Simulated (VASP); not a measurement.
```xyz
5
Lattice="3.9023 0.0000 0.0000 -1.9512 3.3795 0.0000 0.0000 0.0000 6.7322" Properties=species:S:1:pos:R:3 pbc="T T T"
Sm     0.0000     2.2530     1.8946
Sm     1.9512     1.1265     4.8376
S      0.0000     0.0000     0.0000
O      0.0000     2.2530     4.2366
O      1.9512     1.1265     2.4956
```

Method: PBEsol GGA, VASP's PBE PAW potentials (set 64) (plane waves; VASP). Run with 400 eV cut-off, 5×5×3 Γ-centred mesh, Fermi-Dirac smearing of 0.020 eV, potentials Sm S O.

At this cut-off the stress carries a Pulay error, which pulls relaxed volumes low. The run is spin-polarised, with ferromagnetic order of the Sm moments. Other spin orders were not tried in this run.

Problem. Estimate the cell moment, energy per atom (σ→0), pressure, largest force, band gap (on the k-mesh) with the smallest direct gap where there is one.

Solution. 
| Item | Result |
|---|---|
| band gap (on the k-mesh) | none (metal, semimetal or under 0.01 eV) |
| cell moment | 9.99 μB |
| energy per atom (σ→0) | -9.665 eV/atom |
| pressure | -7.10 GPa |
| largest force | 0.103 eV/Å |

Problem. Give the moment on each site (PAW-sphere projection).

Solution. 
```csv
site,moment (μB)
Sm1,5.07
Sm2,5.07
S3,-0.16
O4,-0.16
O5,-0.16
```

The missing gap is a failure of the method: the 4f electrons are in the valence with no Hubbard U, and a semilocal functional leaves the partly filled 4f shell at the Fermi level. Real Sm2O2S is an insulator.

Total energies have meaning only as differences to runs with the same potentials and settings.

The structure comes from a computed database's Sm2SO2 entry; how it stands against other phases isn't given here. The cell was not relaxed at this level. The k-mesh is coarse (spacing up to 0.37 per Å, 2π included), so the numbers may not be converged in it.
